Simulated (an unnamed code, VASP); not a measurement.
**One calculation of AlCl, two programs**

File INCAR:

```
SYSTEM = AlCl
PREC = Accurate
ENCUT = 520
EDIFF = 1E-6
ISMEAR = -1
SIGMA = 0.05
LREAL = .False.
LASPH = .True.
NELM = 100
ALGO = Normal
ISIF = 2
LWAVE = .False.
LCHARG = .False.
GGA = PE
NBANDS = 12
```

Contents of KPOINTS:

```
regular mesh
0
Gamma
  8 8 8
  0 0 0
```

File POSCAR:

```
AlCl
1.0
    0.0000000000      2.8295158298      2.8295158298
    2.8295158298      0.0000000000      2.8295158298
    2.8295158298      2.8295158298      0.0000000000
Al Cl
1 1
Direct
    0.5000000000      0.5000000000      0.5000000000
    0.0000000000      0.0000000000      0.0000000000
```

The input input.yaml:

```yaml
crystal:
  lattice:
    - [0.0, 2.8295158298, 2.8295158298]
    - [2.8295158298, 0.0, 2.8295158298]
    - [2.8295158298, 2.8295158298, 0.0]
  atoms:
    - { symbol: Al, position: [0.5, 0.5, 0.5] }
    - { symbol: Cl, position: [0.0, 0.0, 0.0] }
kpoints:
  mp_grid: { grid: [8, 8, 8] }
scf:
  occupations: { method: fermi_dirac, width: 0.05 }
hamiltonian:
  xc: pbe
  pseudopotentials: { kind: all_electron, lapw: { basis_error: 0.0005 } }
output:
  forces: true
  stress: true
  eigenvalues: true
```

Change from the starting cell: volume scaled by 0.98.

Alike in both runs: task single point; functional PBE; k mesh 8 × 8 × 8; occupations fermi-dirac, width 0.05 eV; no spin polarisation.

```csv
,VASP,unnamed code
version,VASP 6.6.1,unnamed code
potentials or method,"VASP PAW PBE potentials, release 64 (Al, Cl)","all-electron LAPW, scalar-relativistic"
plane-wave cutoff (eV),520,see its input
```

```tsv
	VASP	unnamed code	unnamed code less VASP
gap on the k mesh at the Fermi level (eV)	0.66	0.66	+0.006
least direct gap on the mesh (eV)	0.66	0.66	+0.006
pressure (GPa)	6.5	6.5	-0.02
```

The unnamed code ran all-electron here, so the differences hold the error of VASP's frozen core and of both bases.

A k mesh can miss the band edges.

Run times:

|  | VASP | unnamed code |
| --- | --- | --- |
| wall time | not given | 2.6 s |
| run on | 1 core | 1 thread |
| processor | Intel Xeon Platinum 8488C (Sapphire Rapids) | Arm Neoverse V2 |
| launch command | `mpirun -np 1 vasp_std > vasp.out` | `dft run input.yaml --threads 1 --pin off --max-ram 3072MiB --backend cpu --events-out ev --progress --plain --runs-dir out` |

Each run was timed once on a host shared with other jobs, which can slow it. A time includes anything else that the run computed. The unnamed code was a development build. These times show the scale of the cost.
